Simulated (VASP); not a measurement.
Here is a VASP 6.6.1 calculation.

The input INCAR:

```
SYSTEM = Si2Ag
PREC = Accurate
ENCUT = 520
EDIFF = 1E-7
ISMEAR = -1
SIGMA = 0.001
LREAL = .False.
LASPH = .True.
NELM = 80
ALGO = Normal
ISIF = 2
LWAVE = .False.
LCHARG = .False.
GGA = PE
NBANDS = 16
```

KPOINTS

```
Automatic mesh
0
Gamma
  6 6 5
  0 0 0
```

POSCAR

```
Si2Ag
1.0
    3.5175980000      0.0000000000      0.0000000000
   -1.7587990000      3.0463340000      0.0000000000
    0.0000000000      0.0000000000      3.7990060000
Si Ag
2 1
Direct
    0.3333000000      0.6667000000      0.5000000000
    0.6666000000      0.3333000000      0.5000000000
    0.0000000000      0.0000000000      0.0000000000
```

Potentials or basis: VASP PAW PBE potentials, release 64 (Si, Ag).

The run is started by

```bash
$ cat potpaw_PBE.64/Si/POTCAR potpaw_PBE.64/Ag/POTCAR > POTCAR
$ mpirun -np 1 vasp_std > vasp.out
```

Problem. What does it give for the largest force?

Solution. 0.007 eV/Å.

Problem. Estimate the pressure.

Solution. 58.6 GPa.

Problem. Predict the band gap on the k mesh.

Solution. None (metal or under the smearing width).

Forces on the atoms (eV/Å):
```
Si   0.000 -0.007  0.000
Si   0.000  0.007  0.000
Ag   0.000  0.000  0.000
```

Caveat: the pressure on the cell as given is tens of GPa.

The PBE single point behind this (3 atoms in its input) took 23 s (wall time) on one MPI rank of Intel Xeon Platinum 8375C (Ice Lake). The host was shared with other jobs, which can slow a run.
